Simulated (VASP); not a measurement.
# YGe2Au2 (a cell with a defect) in VASP: a series of runs

Runs on YGe2Au2 (a cell with a defect). Level: PBE. Tasks: single point.

All numbers are computed with VASP 6.6.1; they aren't measurements. Logs are shortened: lines on timing, memory, paths and dates and some standing lists are left out, and cuts for length are marked.

**1. Starting point**

The cell holds a defect, 5 atoms: a = 4.345 Å, b = 4.413 Å, c = 7.448 Å, α = 89.02°, β = 90.13°, γ = 61.16°.

The cell was built by a generator and needn't be a form met in nature.

**2. Single point, PBE**

Contents of INCAR:

```
SYSTEM = YGe2Au2
  PREC = Accurate
  ENCUT = 520
  EDIFF = 1E-6
  ISMEAR = 0
  SIGMA = 0.1
  LREAL = .False.
  LASPH = .True.
  NELM = 100
  ALGO = Normal
  ISIF = 2
  LWAVE = .False.
  LCHARG = .False.
  GGA = PE
  NBANDS = 38
```

Contents of KPOINTS:

```
regular mesh
0
Gamma
  4 4 2
  0 0 0
```

Contents of POSCAR:

```
YGe2Au2
1.0
    2.1939130000      3.7502210000     -0.0048710000
   -2.2612800000      3.7891150000      0.0378010000
   -0.0707200000      0.0315090000      7.4476290000
Ge Au Y
2 2 1
Direct
    0.3061482138      0.3383847915      0.8169935646
    0.6670685028      0.6665421678      0.3305965335
    0.3268952656      0.3406448368      0.2507553198
    0.6588078993      0.6822835173      0.7575953440
    0.9920433065      0.0239591349      0.5397962981
```

Potentials or basis: VASP PAW PBE potentials, release 64 (Ge_d, Au, Y_sv).

The run is started by

```
> cat potpaw_PBE.64/Ge_d/POTCAR potpaw_PBE.64/Au/POTCAR potpaw_PBE.64/Y_sv/POTCAR > POTCAR
> mpirun -np 1 vasp_std > vasp.out
```

OUTCAR:

```text
SYSTEM = YGe2Au2
   PREC = Accurate
   ENCUT = 520
   EDIFF = 1E-6
   ISMEAR = 0
   LREAL = .False.
   LASPH = .True.
   NELM = 100
   ISIF = 2
   GGA = PE

 ion  position               nearest neighbor table
   1  0.306  0.338  0.817-   4 2.50   4 2.59   4 2.66   5 3.16   3 3.23   5 3.33   5 3.35
   2  0.667  0.667  0.331-   3 2.58   3 2.59   3 2.66   5 2.90   5 3.02   5 3.03   4 3.18
   3  0.327  0.341  0.251-   2 2.58   2 2.59   2 2.66   1 3.23   5 3.25   5 3.30   5 3.44
   4  0.659  0.682  0.758-   1 2.50   1 2.59   1 2.66   5 3.00   5 3.01   5 3.05   2 3.18
   5  0.992  0.024  0.540-   2 2.90   4 3.00   4 3.01   2 3.02   2 3.03   4 3.05   1 3.16   3 3.25
                             3 3.30   1 3.33   1 3.35   3 3.44

  LATTYP: Found a triclinic cell.
 ALAT       =     4.4555671143
 B/A-ratio  =     0.9751434501
 C/A-ratio  =     1.6716236603
 COS(alpha) =     0.0022640438
 COS(beta)  =     0.0191079732
 COS(gamma) =     0.4973831060

  Lattice vectors:

 A1 = (  -4.4551930000,   0.0388940000,   0.0426720000)
 A2 = (  -2.1939130000,  -3.7502210000,   0.0048710000)
 A3 = (  -0.0707200000,   0.0315090000,   7.4476290000)

Analysis of symmetry for initial positions (statically):
=====================================================================
 Subroutine PRICEL returns:
 Original cell was already a primitive cell.

 Routine SETGRP: Setting up the symmetry group for a
 triclinic supercell.

 Subroutine GETGRP returns: Found  1 space group operations
 (whereof  1 operations were pure point group operations)
 out of a pool of  2 trial point group operations.

The static configuration has the point symmetry C_1 .

Analysis of symmetry for dynamics (positions and initial velocities):
=====================================================================
 Subroutine PRICEL returns:
 Original cell was already a primitive cell.

 Routine SETGRP: Setting up the symmetry group for a
 triclinic supercell.

 Subroutine GETGRP returns: Found  1 space group operations
 (whereof  1 operations were pure point group operations)
 out of a pool of  2 trial point group operations.

The dynamic configuration has the point symmetry C_1 .

 Subroutine INISYM returns: Found  1 space group operations
 (whereof  1 operations are pure point group operations),
 and found     1 'primitive' translations

----------------------------------------------------------------------------------------

                                     Primitive cell

  volume of cell :     125.0566

  direct lattice vectors                    reciprocal lattice vectors
     2.193913000  3.750221000 -0.004871000     0.225647707  0.134647058  0.001573012
    -2.261280000  3.789115000  0.037801000    -0.223342163  0.130653701 -0.002673539
    -0.070720000  0.031509000  7.447629000     0.001281171 -0.000575079  0.134285519

  length of vectors
     4.344817088  4.412732559  7.448031408     0.262772130  0.258764872  0.134292862

  position of ions in fractional coordinates (direct lattice)
     0.306148214  0.338384791  0.816993565
     0.667068503  0.666542168  0.330596533
     0.326895266  0.340644837  0.250755320
     0.658807899  0.682283517  0.757595344
     0.992043307  0.023959135  0.539796298

  ion indices of the primitive-cell ions
   primitive index   ion index
                 1           1
                 2           2
                 3           3
                 4           4
                 5           5

----------------------------------------------------------------------------------------

 KPOINTS: regular mesh

Automatic generation of k-mesh.
 Grid dimensions read from file:
 generate k-points for:    4    4    2

 Generating k-lattice:

  Cartesian coordinates                     Fractional coordinates (reciprocal lattice)
     0.056411927  0.033661764  0.000393253     0.250000000 -0.000000000 -0.000000000
    -0.055835541  0.032663425 -0.000668385    -0.000000000  0.250000000  0.000000000
     0.000640586 -0.000287539  0.067142759     0.000000000  0.000000000  0.500000000

  Length of vectors
     0.065693033  0.064691218  0.067146431

  Shift w.r.t. Gamma in fractional coordinates (k-lattice)
     0.000000000  0.000000000  0.000000000

 Subroutine IBZKPT returns following result:
 ===========================================

 Found     20 irreducible k-points:

 Following reciprocal coordinates:
            Coordinates               Weight
  0.000000  0.000000  0.000000      1.000000
  0.250000  0.000000  0.000000      2.000000
  0.500000  0.000000  0.000000      1.000000
  0.000000  0.250000 -0.000000      2.000000
  0.250000  0.250000  0.000000      2.000000
  0.500000  0.250000  0.000000      2.000000
[... 12 lines left out ...]
  0.250000  0.500000  0.500000      2.000000
  0.500000  0.500000  0.500000      1.000000
   k-points           NKPTS =     20   k-points in BZ     NKDIM =     20   number of bands    NBANDS=     38
   number of dos      NEDOS =    301   number of ions     NIONS =      5
   total plane-waves  NPLWV =  64512
   dimension x,y,z NGX =    32 NGY =   36 NGZ =   56
   dimension x,y,z NGXF=    64 NGYF=   72 NGZF=  112
   ions per type =               2   2   1
   NGX,Y,Z   is equivalent  to a cutoff of  12.24, 13.56, 12.50 a.u.
   NGXF,Y,Z  is equivalent  to a cutoff of  24.49, 27.13, 25.00 a.u.
 SYSTEM =  YGe2Au2
   PREC   = accura    normal or accurate (medium, high low for compatibility)
   ISTART =      0    job   : 0-new  1-cont  2-samecut
   ICHARG =      2    charge: 1-file 2-atom 10-const
   ISPIN  =      1    spin polarized calculation?
   LNONCOLLINEAR =      F non collinear calculations
   LSORBIT =      F    spin-orbit coupling
   LASPH  =      T    aspherical Exc in radial PAW
   ENCUT  =  520.0 eV  38.22 Ry    6.18 a.u.   8.08  8.20 13.85*2*pi/ulx,y,z
   NELM   =    100;   NELMIN=  2; NELMDL= -5     # of ELM steps
   EDIFF  = 0.1E-05   stopping-criterion for ELM
   LREAL  =      F    real-space projection
   EDIFFG = 0.1E-04   stopping-criterion for IOM
   NSW    =      0    number of steps for IOM
   IBRION =     -1    ionic relax: 0-MD 1-quasi-New 2-CG
   NFREE  =      0    steps in history (QN), initial steepest desc. (CG)
   ISIF   =      2    stress and relaxation
   ISYM   =      2    0-nonsym 1-usesym 2-fastsym
   POTIM  = 0.5000    time-step for ionic-motion
   TEBEG  =    0.0;   TEEND  =   0.0 temperature during run
   PSTRESS=    0.0 pullay stress
   NELECT =      61.0000    total number of electrons
   NUPDOWN=      -1.0000    fix difference up-down
   EMIN   =  10.00;   EMAX   =-10.00  energy-range for DOS
   EFERMI =   0.00;   METHOD = LEGACY
   ISMEAR =     0;   SIGMA  =   0.10  broadening in eV -4-tet -1-fermi 0-gaus
   EFERMI_NEDOS =   21; number of points for ismear=-14 and -15
   IALGO  =     38    algorithm
   IMIX   =      4    mixing-type and parameters
     AMIX     =   0.40;   BMIX     =  1.00
     AMIX_MAG =   1.60;   BMIX_MAG =  1.00
  volume/ion in A,a.u.               =      25.01       168.78
  Fermi-wavevector in a.u.,A,eV,Ry     =   1.288692  2.435275 22.595576  1.660728
  Thomas-Fermi vector in A             =   2.420631
   LORBIT       =      0    0 simple, 1 ext, 2 COOP (PROOUT), +10 PAW based schemes
   GGA     = PE    functional components
   LHFCALC =     F    Hartree Fock is set to
   AEXX    =    0.0000 exact exchange contribution
   IVDW    =     0    specifies the selected vdW correction
   LEPSILON=     F    determine dielectric tensor
   LRPA    =     F    only Hartree local field effects (RPA)
 non-spin polarized calculation
 Gauss-broadening in eV      SIGMA  =   0.10
  energy-cutoff  :      520.00
  volume of cell :      125.06
 maximum number of plane-waves:      3380
   NGX = 17   NGY = 17   NGZ = 27

 number of electron      61.0000007 magnetization

 Free energy of the ion-electron system (eV)
  ---------------------------------------------------
  ext. energy  EPLUGINS =         0.00000000
  ---------------------------------------------------
  free energy    TOTEN  =       -23.04894002 eV

  energy without entropy =      -23.02081322  energy(sigma->0) =      -23.03487662

 E-fermi :   4.4639     XC(G=0):  -9.9937

 val. band max:        4.4549943986   @ k =   0.0000   0.2500  -0.0000
 cond. band min:       4.5326757483   @ k =   0.2500   0.2500   0.5000
 fundamental gap:      0.0776813497
 Fermi energy:         4.4638790024

 k-point     1 :       0.0000    0.0000    0.0000
  band No.  band energies     occupation
      1     -38.4370      2.00000
      2     -19.9597      2.00000
      3     -19.9534      2.00000
      4     -19.9469      2.00000
      5     -19.9422      2.00000
      6     -19.9265      2.00000
[... 30 lines left out ...]
     37       7.5433      0.00000
     38       9.0414      0.00000

 k-point     2 :       0.2500    0.0000    0.0000
  band No.  band energies     occupation
      1     -38.4355      2.00000
      2     -19.9586      2.00000
      3     -19.9539      2.00000
      4     -19.9469      2.00000
      5     -19.9413      2.00000
      6     -19.9268      2.00000
[... 30 lines left out ...]
     37       8.4765      0.00000
     38       9.0267      0.00000

 k-point     3 :       0.5000    0.0000    0.0000
  band No.  band energies     occupation
      1     -38.4340      2.00000
      2     -19.9576      2.00000
      3     -19.9542      2.00000
      4     -19.9467      2.00000
      5     -19.9403      2.00000
      6     -19.9274      2.00000
[... 30 lines left out ...]
     37       8.7339      0.00000
     38       9.6398      0.00000

 k-point     4 :       0.0000    0.2500   -0.0000
  band No.  band energies     occupation
      1     -38.4356      2.00000
      2     -19.9587      2.00000
      3     -19.9544      2.00000
      4     -19.9458      2.00000
      5     -19.9414      2.00000
      6     -19.9266      2.00000
[... 30 lines left out ...]
     37       8.5626      0.00000
     38       8.9909      0.00000
[... 539 lines left out ...]
      4     -19.9449      2.00000
      5     -19.9401      2.00000
      6     -19.9267      2.00000
[... 30 lines left out ...]
     37       7.7592      0.00000
     38       8.5830      0.00000

 k-point    19 :       0.2500    0.5000    0.5000
  band No.  band energies     occupation
      1     -38.4340      2.00000
      2     -19.9574      2.00000
      3     -19.9553      2.00000
      4     -19.9456      2.00000
      5     -19.9405      2.00000
      6     -19.9273      2.00000
[... 30 lines left out ...]
     37       8.9131      0.00000
     38       9.3283      0.00000

 k-point    20 :       0.5000    0.5000    0.5000
  band No.  band energies     occupation
      1     -38.4338      2.00000
      2     -19.9575      2.00000
      3     -19.9544      2.00000
      4     -19.9469      2.00000
      5     -19.9410      2.00000
      6     -19.9275      2.00000
[... 30 lines left out ...]
     37       7.8044      0.00000
     38       8.3444      0.00000

------------------------ aborting loop because EDIFF is reached ----------------------------------------

  FORCE on cell =-STRESS in cart. coord.  units (eV):
  Direction    XX          YY          ZZ          XY          YZ          ZX
  --------------------------------------------------------------------------------------
  -------------------------------------------------------------------------------------
  Total       -0.0146365     -1.0900560     -2.1699667      0.2295717      0.1361215      0.3929988
  in kB       -0.1875173    -13.9653825    -27.8007874      2.9411848      1.7439368      5.0349511
  external PRESSURE =     -13.9845624 kB  Pullay stress =       0.0000000 kB

 VOLUME and BASIS-vectors are now :
 -----------------------------------------------------------------------------
  energy-cutoff  :      520.00
  volume of cell :      125.06
      direct lattice vectors                 reciprocal lattice vectors
     2.193913000  3.750221000 -0.004871000     0.225647707  0.134647058  0.001573012
    -2.261280000  3.789115000  0.037801000    -0.223342163  0.130653701 -0.002673539
    -0.070720000  0.031509000  7.447629000     0.001281171 -0.000575079  0.134285519

 POSITION                                       TOTAL-FORCE (eV/Angst)
 -----------------------------------------------------------------------------------
     -0.15130      2.45604      6.09597         0.317714      0.399164      0.551512
     -0.06713      5.03768      2.48411        -0.308565      0.172088     -0.919447
     -0.07085      2.52457      1.87882         0.122427     -0.083101      0.100056
     -0.15104      5.07980      5.66487        -0.251270     -0.306999      0.305303
      2.08410      3.82817      4.01628         0.119695     -0.181152     -0.037424
 -----------------------------------------------------------------------------------
    total drift:                               -0.000520     -0.000806      0.000278

  FREE ENERGIE OF THE ION-ELECTRON SYSTEM (eV)
  ---------------------------------------------------
  free  energy   TOTEN  =       -23.0489400205 eV

  energy  without entropy=      -23.0208132190  energy(sigma->0) =      -23.03487662
```

Run time: 66 s. Hardware: 1 thread of Intel Xeon 6975P-C (Granite Rapids), shared host; peak memory 0.3 GiB.

Results:

```yaml
Free_energy: -23.0489 eV
Pressure: -1.4 GPa
Largest_force: 0.985 eV/Å
Band_gap_on_the_k_mesh: none (metal or under the smearing width)
```

Forces on the atoms (eV/Å):
```
Ge   0.318  0.399  0.552
Ge  -0.309  0.172 -0.919
Au   0.122 -0.083  0.100
Au  -0.251 -0.307  0.305
Y    0.120 -0.181 -0.037
```

Caveat: the k mesh is coarse (spacing up to 0.42 Å⁻¹), so the values aren't converged.

**3. Single point, PBE**

Contents of INCAR:

```
PREC     = Accurate       # precision mode
ENCUT    = 520            # plane-wave cutoff, eV
EDIFF    = 1E-6           # SCF threshold, eV
ISMEAR   = 0              # smearing method
SIGMA    = 0.1            # smearing width, eV
LREAL    = F              # projectors in reciprocal space
LASPH    = T              # aspherical terms in the spheres
NELM     = 100            # most SCF steps
ALGO     = Fast           # electronic algorithm
ISIF     = 2              # what is computed and relaxed
LWAVE    = F              # write WAVECAR
LCHARG   = F              # write CHGCAR
GGA      = PE             # functional
NBANDS   = 38             # bands
```

Contents of KPOINTS:

```
regular mesh
0
Gamma
  4 4 2
```

Contents of POSCAR:

```
YGe2Au2
1.0
    2.1939130000      3.7502210000     -0.0048710000
   -2.2612800000      3.7891150000      0.0378010000
   -0.0707200000      0.0315090000      7.4476290000
Ge Au Y
2 2 1
Direct
    0.3158567359      0.3371639039      0.8171833486
    0.6646669041      0.6690130623      0.3282169708
    0.3273001231      0.3385922076      0.2506392511
    0.6564311151      0.6841877954      0.7585771919
    0.9904426360      0.0232663453      0.5396670477
```

Potentials or basis: VASP PAW PBE potentials, release 64 (Ge_d, Au, Y_sv).

The run is started by

```
> cat potpaw_PBE.64/Ge_d/POTCAR potpaw_PBE.64/Au/POTCAR potpaw_PBE.64/Y_sv/POTCAR > POTCAR
> mpirun -np 1 vasp_std > vasp.out
```

Run time: 3.5 min. Hardware: 1 thread of Intel Xeon 6975P-C (Granite Rapids), shared host; peak memory 0.31 GiB.

The run converged. Its results:

```yaml
Free_energy: -23.0891 eV
Pressure: -1.6 GPa
Largest_force: 0.927 eV/Å
Band_gap_on_the_k_mesh: none (metal or under the smearing width)
```

Forces in eV/Å, atoms in the order of the input:
```
Ge   0.075  0.236  0.509
Ge  -0.230  0.125 -0.890
Au   0.078 -0.053  0.089
Au  -0.022 -0.200  0.318
Y    0.098 -0.108 -0.026
```

Stress tensor (GPa, compression positive):
```
-0.66 -0.01  0.34
-0.01 -1.30  0.03
 0.34  0.03 -2.98
```

Levels at points of the mesh, in eV from the Fermi level:
| k point | band 28 | band 29 | band 30 | band 31 | band 32 | band 33 | band 34 | band 35 |
| --- | --- | --- | --- | --- | --- | --- | --- | --- |
| (0.00, 0.00, 0.00) | 0.01 | 0.20 | 0.92 | 1.44 | 1.58 | 1.96 | 2.39 | 2.55 |
| (0.50, 0.00, 0.00) | -3.28 | -1.13 | -0.88 | -0.54 | -0.29 | 1.94 | 2.63 | 2.95 |
| (0.00, 0.50, 0.00) | -3.29 | -1.14 | -0.71 | -0.34 | -0.26 | 1.87 | 2.65 | 2.99 |
| (0.50, 0.50, 0.00) | -3.21 | -1.20 | -0.92 | -0.61 | -0.28 | 1.87 | 2.58 | 3.00 |
| (0.00, 0.00, 0.50) | -0.94 | 0.16 | 0.33 | 1.38 | 1.52 | 1.98 | 2.12 | 2.49 |
| (0.50, 0.00, 0.50) | -3.58 | -1.16 | -0.24 | -0.13 | 0.10 | 1.75 | 2.77 | 3.08 |
| (0.00, 0.50, 0.50) | -3.60 | -0.99 | -0.14 | -0.04 | 0.07 | 1.57 | 2.89 | 2.99 |
| (0.50, 0.50, 0.50) | -3.55 | -1.22 | -0.26 | -0.20 | -0.05 | 1.79 | 2.80 | 3.04 |

Caveat: the k mesh is coarse (spacing up to 0.42 Å⁻¹), so the values aren't converged. Spin-orbit coupling is left out, which matters for the levels of Au.

**4. Single point, PBE**

Contents of INCAR:

```
  ALGO = Fast
  EDIFF = 1E-6
  ENCUT = 520
  GGA = PE
  ISIF = 2
  ISMEAR = 0
  LASPH = True
  LCHARG = False
  LREAL = False
  LWAVE = False
  NBANDS = 38
  NELM = 100
  PREC = Accurate
  SIGMA = 0.1
```

Contents of KPOINTS:

```
k-points
0
Gamma
  4 4 2
```

Contents of POSCAR:

```
YGe2Au2
1.0
    2.1939130000      3.7502210000     -0.0048710000
   -2.2612800000      3.7891150000      0.0378010000
   -0.0707200000      0.0315090000      7.4476290000
Ge Au Y
2 2 1
Direct
    0.3262269596      0.3361051971      0.8182919610
    0.6617874411      0.6724054016      0.3242390256
    0.3277551479      0.3364237409      0.2505797941
    0.6538990973      0.6859860977      0.7597721613
    0.9889246393      0.0221801359      0.5394955389
```

The run is started by

```
> cat potpaw_PBE.64/Ge_d/POTCAR potpaw_PBE.64/Au/POTCAR potpaw_PBE.64/Y_sv/POTCAR > POTCAR
> mpirun -np 1 vasp_std > vasp.out
```

Run time: 3.5 min. Hardware: 1 thread of Intel Xeon 6975P-C (Granite Rapids), shared host; peak memory 0.31 GiB.

It converged, with:

```
Free energy            : -23.1292 eV
Pressure               : -1.9 GPa
Largest force          : 0.842 eV/Å
Band gap on the k mesh : none (metal or under the smearing width)
```

Forces on the atoms (eV/Å):
```
Ge  -0.124  0.064  0.486
Ge  -0.123  0.067 -0.830
Au   0.014 -0.013  0.065
Au   0.168 -0.080  0.313
Y    0.065 -0.037 -0.033
```

Stress tensor (GPa, compression positive):
```
-1.28 -0.30  0.22
-0.30 -1.20 -0.10
 0.22 -0.10 -3.21
```

Levels at points of the mesh, in eV from the Fermi level:
```
           k point  band 29  band 30  band 31  band 32  band 33  band 34
(0.00, 0.00, 0.00)     0.23     0.94     1.43     1.63     1.93     2.31
(0.50, 0.00, 0.00)    -1.17    -0.86    -0.53    -0.29     1.88     2.61
(0.00, 0.50, 0.00)    -1.12    -0.73    -0.36    -0.28     1.84     2.67
(0.50, 0.50, 0.00)    -1.17    -0.93    -0.62    -0.30     1.84     2.58
(0.00, 0.00, 0.50)     0.19     0.36     1.38     1.56     1.94     2.06
(0.50, 0.00, 0.50)    -1.15    -0.22    -0.13     0.04     1.72     2.79
(0.00, 0.50, 0.50)    -1.02    -0.13    -0.02     0.04     1.56     2.89
(0.50, 0.50, 0.50)    -1.23    -0.24    -0.22     0.00     1.76     2.83
```

Caveat: the k mesh is coarse (spacing up to 0.42 Å⁻¹), so the values aren't converged.
